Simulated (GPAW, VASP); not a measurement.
An input for GPAW (LDA (Perdew-Wang 92), GPAW PAW datasets LDA (gpaw-data 1.0.1)):

```
from ase import Atoms
from ase.units import GPa
from gpaw import GPAW, PW, FermiDirac

atoms = Atoms(['Sr', 'Sn', 'O', 'O', 'O'],
              cell=[[4.114860, 0.000000, 0.000000],
                    [0.000000, 4.114860, 0.000000],
                    [0.000000, 0.000000, 4.114860]],
              scaled_positions=[[0.500000, 0.500000, 0.500000],
                                [0.000000, 0.000000, 0.000000],
                                [0.500000, 0.000000, 0.000000],
                                [0.000000, 0.500000, 0.000000],
                                [0.000000, 0.000000, 0.500000]],
              pbc=True)

calc = GPAW(mode=PW(950),
            xc='LDA',
            kpts={'size': (4, 4, 4), 'gamma': True},
            occupations=FermiDirac(0.02),
            nbands=-6,
            convergence={'bands': -4},
            symmetry={'symmorphic': False, 'tolerance': 0.0005},
            maxiter=150)

atoms.calc = calc

energy = atoms.get_potential_energy()
print('Energy (eV):', round(energy, 6))
forces = atoms.get_forces()
print('Forces (eV/Ang):')
print(forces.round(5))
stress = atoms.get_stress()
print('Stress (GPa, Voigt):', (stress / GPa).round(4))
```

Write the VASP files for the same calculation.

One set of files that does it:

KPOINTS:
```
Regular mesh
0
gamma
 4 4 4
```

POSCAR:
```
SrSnO3
1
    4.1148600000     0.0000000000     0.0000000000
    0.0000000000     4.1148600000     0.0000000000
    0.0000000000     0.0000000000     4.1148600000
Sr Sn O
1 1 3
Direct
  0.5000000000   0.5000000000   0.5000000000
  0.0000000000   0.0000000000   0.0000000000
  0.5000000000   0.0000000000   0.0000000000
  0.0000000000   0.5000000000   0.0000000000
  0.0000000000   0.0000000000   0.5000000000
```

**INCAR**
```
! general
SYSTEM  = SrSnO3
PREC    = Accurate
ENCUT   = 400
LREAL   = .FALSE.
LASPH   = .TRUE.

! electronic loop
EDIFF   = 1E-6   ! SCF stop (eV)
NELM    = 100   ! most electronic steps
ALGO    = Normal
LMAXMIX = 4   ! l cut-off of mixed one-centre charges

! smearing
ISMEAR  = -1
SIGMA   = 0.02   ! width (eV)

! ions
ISIF    = 2   ! forces and stress, cell fixed

! output
LWAVE   = .FALSE.
LCHARG  = .FALSE.
```

POTCAR, in this order: Sr_sv Sn_d O (LDA.64 set). Program: vasp_std.

Both are inputs of real runs that ended normally. What can't carry over is the choice of potentials or basis and its cut-off, and each code's defaults.

VASP's LDA is the Perdew-Zunger fit; the other code's may be Perdew-Wang, which differs slightly.

The structure comes from a computed database's SrSnO3 entry (Pm-3m); how it stands against other phases isn't given here. The cell was not relaxed at this level, and it may have been scaled.
